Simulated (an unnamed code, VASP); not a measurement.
# Cross-check of VS2 (armchair VS2 ribbon N=9 bare edges) between VASP and the unnamed code

Aim: how closely do two programs agree when they are given the same cell, functional and k mesh? Of the first pair: The structure shown is the start of the unnamed-code relaxation below; VASP solves that cell, so the two are compared at the walk's first step.

Program: the unnamed code. Level of theory: plane waves, with VASP 6.6.1 beside it; PBE. Results are calculated unless marked as measured.

### 1. Starting point

The cell holds 27 atoms: 9 V and 18 S. Its edges and angles: a = 19.680 Å, b = 9.980 Å, c = 5.491 Å, α = 90.0°, β = 90.0°, γ = 90.0°. Vacuum lies along a and b. The structure's axis is c.

### 2. The unnamed code: relaxation, PBE

The unnamed code runs on its default PAW (the set named soft_2) files.

The two programs are compared at the cell with which this relaxation starts, whose forces are those of its first step.

Input file input.yaml:

```yaml
crystal:
  lattice:
    - [19.68, 0.0, 0.0]
    - [0.0, 9.98, 0.0]
    - [0.0, 0.0, 5.49060106]
  atoms:
    - { symbol: V, position: [0.177845528, 0.5, 0.0], spin: 0.3 }
    - { symbol: V, position: [0.338922764, 0.5, 0.0] }
    - { symbol: V, position: [0.5, 0.5, 0.0] }
    - { symbol: V, position: [0.661077236, 0.5, 0.0] }
    - { symbol: V, position: [0.822154472, 0.5, 0.0], spin: 0.3 }
    - { symbol: S, position: [0.177845528, 0.649298597, 0.333333333] }
    - { symbol: S, position: [0.177845528, 0.350701403, 0.333333333] }
    - { symbol: S, position: [0.338922764, 0.649298597, 0.333333333] }
    - { symbol: S, position: [0.338922764, 0.350701403, 0.333333333] }
    - { symbol: S, position: [0.5, 0.649298597, 0.333333333] }
    - { symbol: S, position: [0.5, 0.350701403, 0.333333333] }
    - { symbol: S, position: [0.661077236, 0.649298597, 0.333333333] }
    - { symbol: S, position: [0.661077236, 0.350701403, 0.333333333] }
    - { symbol: S, position: [0.822154472, 0.649298597, 0.333333333] }
    - { symbol: S, position: [0.822154472, 0.350701403, 0.333333333] }
    - { symbol: V, position: [0.258384146, 0.5, 0.5] }
    - { symbol: V, position: [0.419461382, 0.5, 0.5] }
    - { symbol: V, position: [0.580538618, 0.5, 0.5] }
    - { symbol: V, position: [0.741615854, 0.5, 0.5] }
    - { symbol: S, position: [0.258384146, 0.649298597, 0.833333333] }
    - { symbol: S, position: [0.258384146, 0.350701403, 0.833333333] }
    - { symbol: S, position: [0.419461382, 0.649298597, 0.833333333] }
    - { symbol: S, position: [0.419461382, 0.350701403, 0.833333333] }
    - { symbol: S, position: [0.580538618, 0.649298597, 0.833333333] }
    - { symbol: S, position: [0.580538618, 0.350701403, 0.833333333] }
    - { symbol: S, position: [0.741615854, 0.649298597, 0.833333333] }
    - { symbol: S, position: [0.741615854, 0.350701403, 0.833333333] }
magnetization:
  spin_polarized: true
kpoints:
  mp_grid: { grid: [1, 1, 15] }
scf:
  occupations: { method: fermi_dirac, width: 0.05 }
hamiltonian:
  xc: pbe
relax:
  cell: { fix: [a, b, alpha, beta, gamma] }
  max_steps: 60
```

On the command line:

```sh
$ dft run input.yaml --threads 8 --pin off --max-ram 16384MiB --backend cpu --events-out ev --progress --plain --runs-dir out
```

Numbers of over 12 decimals in the logs are rounded to 6 here.

The log of the run:

```text
Engine: dft, x86_64-unknown-linux-gnu
Pseudopotentials: kind: paw
Pseudopotential: V, paw, valence charge 13, recommended cutoff 420 eV (normal), V.paw
Pseudopotential: S, paw, valence charge 6, recommended cutoff 420 eV (normal), S.paw
Functional definition: PBE
  parameter kappa = 0.804
  parameter beta = 0.066725
  exchange = pbe_x(kappa = kappa, mu = beta*pi^2/3)
  correlation = pbe_c(beta = beta)
Crystal: 27 atoms, lattice volume = 1078.389 Å³
Basis set: ecut = 420 eV, 21043 PW (Γ), exchange–correlation on 270×144×80 points (8 copies of the dense FFT grid, shifted against one another)
Bands: 140, of which v1, the nominal top of the filled ones, is band 113 counted from 1 (112 counted from 0)
Symmetry: 4 space group operations
Space group: Pmm2 (ITA 25), of the structure as read, at distance tolerance 1.0e-4 Å
Magnetic group: BNS 25.57 (UNI 155), of the structure as read, at distance tolerance 1.0e-4 Å
k-points: 8 of 15 (time reversal used)
Non-local potential: V, projectors of the file, l = 0: 3, l = 1: 2, l = 2: 3, l = 3: 1
Non-local potential: S, projectors of the file, l = 0: 2, l = 1: 2, l = 2: 2
PAW form: soft (Blöchl's): semilocal exchange-correlation on the pseudo side does not see the compensation charge
PAW one-centre angular grid: V, 590 points (default); XC on 64 Gauss nodes
PAW one-centre angular grid: S, 110 points (default); XC on 64 Gauss nodes
Initial density: superposition of atomic densities (neutral atoms: chi_scale 0, normalization atom)
Starting moments: Σ|m| = 0.6 μB on 2 of 27 sites
Initial wavefunctions: pseudopotential atomic-orbital guess
Functional: x = pbe(κ = 0.804, μ = 0.219515), c = pbe(β = 0.066725)
SCF iter   1: F=—  HF=-42474.888052 eV  |F-HF|=—  |Δ(HF+E_count)|=         —  Δρ=2.06e-2 (↑2.06e-2 ↓1.93e-2)  dr2=6.06e1  dr2_m=1.49e-2  M=0.321 μB ∫|m|=0.600 μB  β_m=0.30  ethr=3.10e-3  ⟨swp⟩=7.0  Hψ=9139  notcnv=0  defer=3
Mixer restart at iter 1: flushing history
preconditioner: auto → LDOS  [metal: Δε(μ)=0.000 eV  Ē_g=6.778 eV  σ=0.050 eV  W_gap=0.00  n_scr=164 (ndim 8)  ℏωp=14.0 eV  f_vac=0.476  D(μ)=33.06/eV (n_scr^D=236)]
spin=Collinear: LDOS preconditioning applied to the charge; magnetization (m = ρ↑ − ρ↓) channel mixes plain (no charge-response kernel on spin).
SCF iter   2: F=—  HF=-42468.250439 eV  |F-HF|=—  |Δ(HF+E_count)|=    6.64e0  Δρ=1.10e-2 (↑1.10e-2 ↓1.07e-2)  dr2=2.55e1  dr2_m=3.92e-3  M=0.376 μB ∫|m|=0.675 μB  β_m=0.43  ethr=3.10e-3  ⟨swp⟩=3.0  Hψ=3835  notcnv=0  defer=207
SCF iter   3: F=—  HF=-42465.972320 eV  |F-HF|=—  |Δ(HF+E_count)|=    2.28e0  Δρ=3.63e-3 (↑3.50e-3 ↓3.63e-3)  dr2=1.25e0  dr2_m=5.87e-3  M=0.475 μB ∫|m|=0.862 μB  β_m=0.51  ethr=3.10e-3  ⟨swp⟩=3.0  Hψ=3455  notcnv=0  defer=207
SCF iter   4: F=—  HF=-42465.977809 eV  |F-HF|=—  |Δ(HF+E_count)|=   5.49e-3  Δρ=2.09e-3 (↑2.09e-3 ↓1.99e-3)  dr2=2.95e-1  dr2_m=8.64e-3  M=0.525 μB ∫|m|=1.092 μB  β_m=0.76  ethr=5.54e-4  ⟨swp⟩=3.8  Hψ=3047  notcnv=0  defer=143
SCF iter   5: F=—  HF=-42466.389264 eV  |F-HF|=—  |Δ(HF+E_count)|=         —  Δρ=1.04e-2 (↑1.04e-2 ↓9.21e-3)  dr2=1.89e-1  dr2_m=9.20e-1  M=1.769 μB ∫|m|=3.389 μB  β_m=1.00  ethr=1.31e-4  ⟨swp⟩=2.0  Hψ=2905  notcnv=0  defer=143  κ⁻¹=5.4e-4(r=3)
SCF iter   6: F=—  HF=-42466.186914 eV  |F-HF|=—  |Δ(HF+E_count)|=   2.02e-1  Δρ=3.96e-3 (↑3.96e-3 ↓1.98e-3)  dr2=1.45e-1  dr2_m=7.98e-2  M=1.285 μB ∫|m|=4.690 μB  β_m=0.76  ethr=2.22e-5  ⟨swp⟩=3.1  Hψ=4844  notcnv=0  defer=143
SCF iter   7: F=—  HF=-42466.297342 eV  |F-HF|=—  |Δ(HF+E_count)|=         —  Δρ=3.58e-3 (↑3.58e-3 ↓2.58e-3)  dr2=1.12e-1  dr2_m=8.71e-2  M=0.446 μB ∫|m|=5.925 μB  β_m=0.76  ethr=2.22e-5  ⟨swp⟩=2.2  Hψ=4066  notcnv=0  defer=143
SCF iter   8: F=—  HF=-42466.310240 eV  |F-HF|=—  |Δ(HF+E_count)|=   1.29e-2  Δρ=2.16e-3 (↑2.12e-3 ↓2.16e-3)  dr2=1.00e-1  dr2_m=3.75e-2  M=0.078 μB ∫|m|=6.554 μB  β_m=0.61  ethr=2.22e-5  ⟨swp⟩=2.1  Hψ=3666  notcnv=0  defer=145
SCF iter   9: F=—  HF=-42466.341119 eV  |F-HF|=—  |Δ(HF+E_count)|=   3.09e-2  Δρ=1.87e-3 (↑1.87e-3 ↓1.65e-3)  dr2=4.27e-2  dr2_m=2.65e-2  M=-0.427 μB ∫|m|=7.415 μB  β_m=0.84  ethr=2.22e-5  ⟨swp⟩=2.2  Hψ=3849  notcnv=0  defer=166
SCF iter  10: F=—  HF=-42466.433604 eV  |F-HF|=—  |Δ(HF+E_count)|=         —  Δρ=3.99e-3 (↑3.82e-3 ↓3.99e-3)  dr2=3.20e-2  dr2_m=1.49e-1  M=-1.810 μB ∫|m|=9.029 μB  β_m=0.90  ethr=1.90e-5  ⟨swp⟩=2.1  Hψ=3802  notcnv=0  defer=182
SCF iter  11: F=—  HF=-42466.458066 eV  |F-HF|=—  |Δ(HF+E_count)|=   2.45e-2  Δρ=3.14e-3 (↑3.14e-3 ↓2.77e-3)  dr2=4.80e-2  dr2_m=8.39e-2  M=-2.718 μB ∫|m|=9.918 μB  β_m=0.54  ethr=1.42e-5  ⟨swp⟩=2.2  Hψ=4324  notcnv=0  defer=175
SCF iter  12: F=—  HF=-42466.477463 eV  |F-HF|=—  |Δ(HF+E_count)|=   1.94e-2  Δρ=2.33e-3 (↑2.33e-3 ↓1.76e-3)  dr2=3.59e-2  dr2_m=3.96e-2  M=-3.367 μB ∫|m|=10.388 μB  β_m=0.38  ethr=1.42e-5  ⟨swp⟩=2.6  Hψ=4216  notcnv=0  defer=147
[...]
SCF 10 converged in 9 iterations: F = -42467.442516 eV  dr2 = 6.56e-11
relax step  10: F+E_penalty+E_count = -42467.44251558 eV  Δ(F+E_penalty+E_count) = +3.536e-4 eV  max|allowed force component| = 4.911e-3 eV/Å  Δτ_max = 0.0000 Å  P = +0.033 GPa  Ω = 1073.468 Å³  fix = [a, b, alpha, beta, gamma]  reactions: a +0.008, b +0.086 GPa  stress off target by 5.76e-3 GPa on what of the cell is left free  SCF on the basis re-selected at this cell (its energy is not comparable with the rows above)  (9 SCF iters)
basis re-selected at this cell: Δ(F+E_penalty+E_count) = +3.536e-4 eV, ΔP = +0.001 GPa vs the last step (what re-selecting the basis moved, of the pressure what is left beyond the Pulay correction that the steps carried, after the strain that the cell walked since its last selection, with what the two solves' SCF thresholds leave and, on support functions, any second-order correction that the steps lacked; it is no m [...]
an SCF from ferrimagnetic starting moments (-0.32, -0.41, -0.61, -0.41, 0.32, 0.00, 0.00, 0.00, 0.00, 0.00, 0.00, 0.00, 0.00, 0.00, 0.00, 0.00, -0.57, -0.57, 0.00, 0.00, 0.00, 0.00, 0.00, 0.00, 0.00, 0.00, 0.00 Bohr magnetons, atom by atom) was not made, so that it is not known whether that order lies lower: the deck asks for what bars it, or types moments that do (magnetization.spin_polarized, in the input reference [...]
SCF converged after 9 iterations
Magnetization: -3.9343 μB (110.5329 up, 114.4671 down)
Absolute magnetization: 6.4837 μB (∫|ρ↑−ρ↓|, with the PAW one-centre terms)
Spin contamination: 0.5484 ħ² per cell (⟨S²⟩ above its minimum at these occupations)
Per-site moments (μB) at R_I (Å): [(0.269469, 0.916968), (-0.352031, 0.961882), (-0.530096, 0.969891), (-0.352031, 0.961882), (0.269469, 0.916968), (-0.314245, 0.938007), (-0.314245, 0.938007), (-0.00106061, 0.959416), (-0.00106061, 0.959416), (0.019681, 0.969891), (0.019681, 0.969891), (-0.00106061, 0.959416), (-0.00106061, 0.959416), (-0.314245, 0.938007), (-0.314245, 0.938007), (0.096784, 0.959416), (-0.491339, 0.968308), (-0.491339, 0.968308), (0.096784, 0.959416), (-0.017342, 0.916968), (-0.017342, 0.916968), (0.018880, 0.968308), (0.018880, 0.968308), (0.018880, 0.968308), (0.018880, 0.968308), (-0.017342, 0.916968), (-0.017342, 0.916968)]
Free energy (F): -42467.442516 eV
Harris-Foulkes:  -42467.442516 eV  (|F-HF|=2.18e-11)
Internal energy: -42467.364334 eV  (E = F + TS)
E sigma→0 (E₀):  -42467.403425 eV
Entropy (-TS):   -0.078181 eV (-2.896 meV/atom)
Fermi energy:    0.799795 eV
--- Per-component energies (eV) ---
  E_band       = -3810.318609
  E_kinetic    = 4944.136189
  E_local      = -67491.453194  (includes V_loc(G=0)·N_el)
  E_nonlocal   = 93.958844
  E_hartree    = 31779.696713
  E_xc         = -2918.798707
  E_vxc        = -3057.318935  (∫ρ·V_xc dr)
  E_paw        = -20813.753484  (= ΣΔE_a)
  E_vpaw       = -1859.036234  (= ΣTr[D̂ρ^β])
  E_aug_tail   = 0.002395  (compensation charges beyond the density's cutoff)
  E_ewald      = 11938.846909
  E_smearing   = -0.078181  (= −TS)
  E_closure    = 0.000000  (closes the sum)
  Σ components = -42467.442516   (vs F -42467.442516, Δ=0.00e0)
--- Forces (eV/Å), atoms counted from 1 ---
  atom   1  V     -0.00166414     0.00000000     0.00385970
  atom   2  V     -0.00047474    -0.00000000    -0.00058306
  atom   3  V      0.00000000    -0.00000000    -0.00048415
  atom   4  V      0.00047474    -0.00000000    -0.00058306
  atom   5  V      0.00166414     0.00000000     0.00385970
  atom   6  S     -0.00325295     0.00162990    -0.00089109
  atom   7  S     -0.00325295    -0.00162990    -0.00089109
  atom   8  S      0.00184450     0.00231105     0.00015877
  atom   9  S      0.00184450    -0.00231105     0.00015877
  atom  10  S      0.00000000     0.00319072     0.00121829
  atom  11  S      0.00000000    -0.00319072     0.00121829
  atom  12  S     -0.00184450     0.00231105     0.00015877
  atom  13  S     -0.00184450    -0.00231105     0.00015877
  atom  14  S      0.00325295     0.00162990    -0.00089109
  atom  15  S      0.00325295    -0.00162990    -0.00089109
  atom  16  V      0.00491086     0.00000000     0.00413424
  atom  17  V     -0.00132632    -0.00000000    -0.00225435
  atom  18  V      0.00132632    -0.00000000    -0.00225435
  atom  19  V     -0.00491086     0.00000000     0.00413424
  atom  20  S      0.00053300     0.00236199    -0.00209733
  atom  21  S      0.00053300    -0.00236199    -0.00209733
  atom  22  S     -0.00099000     0.00404939    -0.00023577
  atom  23  S     -0.00099000    -0.00404939    -0.00023577
  atom  24  S      0.00099000     0.00404939    -0.00023577
  atom  25  S      0.00099000    -0.00404939    -0.00023577
  atom  26  S     -0.00053300     0.00236199    -0.00209733
  atom  27  S     -0.00053300    -0.00236199    -0.00209733
  max |Σ_I F_I| component: 3.80e-6 eV/Å
--- Stress (GPa, compression-positive) ---
        0.008031      -0.000000      -0.000000
       -0.000000       0.085889       0.000000
       -0.000000       0.000000       0.005761
  P = ⅓ Tr σ = 0.0332 GPa (0.332 kbar)
--- Relaxed structure (9 steps of the walk, 8 accepted, 1 SCFs on fresh bases) ---
  F+E_penalty+E_count = -42467.44251558 eV   max|allowed force component| = 4.911e-3 eV/Å   (the final SCF, on the basis selected at the relaxed cell)
  cell:  # Å, volume = 1073.4680 Å³
    - [19.68, 0.0, 0.0]
    - [0.0, 9.98, 0.0]
    - [0.0, 0.0, 5.465545]
  atoms:
    - { symbol: V, position: [0.200445, 0.500000, 0.00480735] }
    - { symbol: V, position: [0.336642, 0.500000, 0.00802382] }
    - { symbol: V, position: [0.5, 0.500000, 0.010744] }
    - { symbol: V, position: [0.663358, 0.500000, 0.00802382] }
    - { symbol: V, position: [0.799555, 0.500000, 0.00480735] }
    - { symbol: S, position: [0.172395, 0.635664, 0.323450] }
    - { symbol: S, position: [0.172395, 0.364336, 0.323450] }
    - { symbol: S, position: [0.338959, 0.650186, 0.334748] }
    - { symbol: S, position: [0.338959, 0.349814, 0.334748] }
    - { symbol: S, position: [0.5, 0.647686, 0.345923] }
    - { symbol: S, position: [0.5, 0.352314, 0.345923] }
    - { symbol: S, position: [0.661041, 0.650186, 0.334748] }
    - { symbol: S, position: [0.661041, 0.349814, 0.334748] }
    - { symbol: S, position: [0.827605, 0.635664, 0.323450] }
    - { symbol: S, position: [0.827605, 0.364336, 0.323450] }
    - { symbol: V, position: [0.259055, 0.500000, 0.486759] }
    - { symbol: V, position: [0.417875, 0.500000, 0.509804] }
    - { symbol: V, position: [0.582125, 0.500000, 0.509804] }
    - { symbol: V, position: [0.740945, 0.500000, 0.486759] }
    - { symbol: S, position: [0.259276, 0.660327, 0.818144] }
    - { symbol: S, position: [0.259276, 0.339673, 0.818144] }
    - { symbol: S, position: [0.419392, 0.648176, 0.843313] }
    - { symbol: S, position: [0.419392, 0.351824, 0.843313] }
    - { symbol: S, position: [0.580608, 0.648176, 0.843313] }
    - { symbol: S, position: [0.580608, 0.351824, 0.843313] }
    - { symbol: S, position: [0.740724, 0.660327, 0.818144] }
    - { symbol: S, position: [0.740724, 0.339673, 0.818144] }
```

Wall time 4.7 min (8 threads of Intel Xeon 6975P-C (Granite Rapids), shared host); peak memory 5.7 GiB.

The column dr2 measures how far the density is from self-consistency, as an energy; F and HF (Harris–Foulkes) agree once it is small.

[end of part 1 of 3]

[Lines on the potential files, build, host, timing and source positions are cut from VASP's logs without a mark.]

[Logs are printed without paths, hosts, clocks, repeated set-up lines and the standing remarks that a program may print on its own settings, such as how far it seeks lower states.]

[Hosts, paths, dates, database ids (printed as entryN), source tags and the programs' standing remarks are cut or masked in the printed files.]

[VASP runs that did not converge can be left out without a line of their own.]
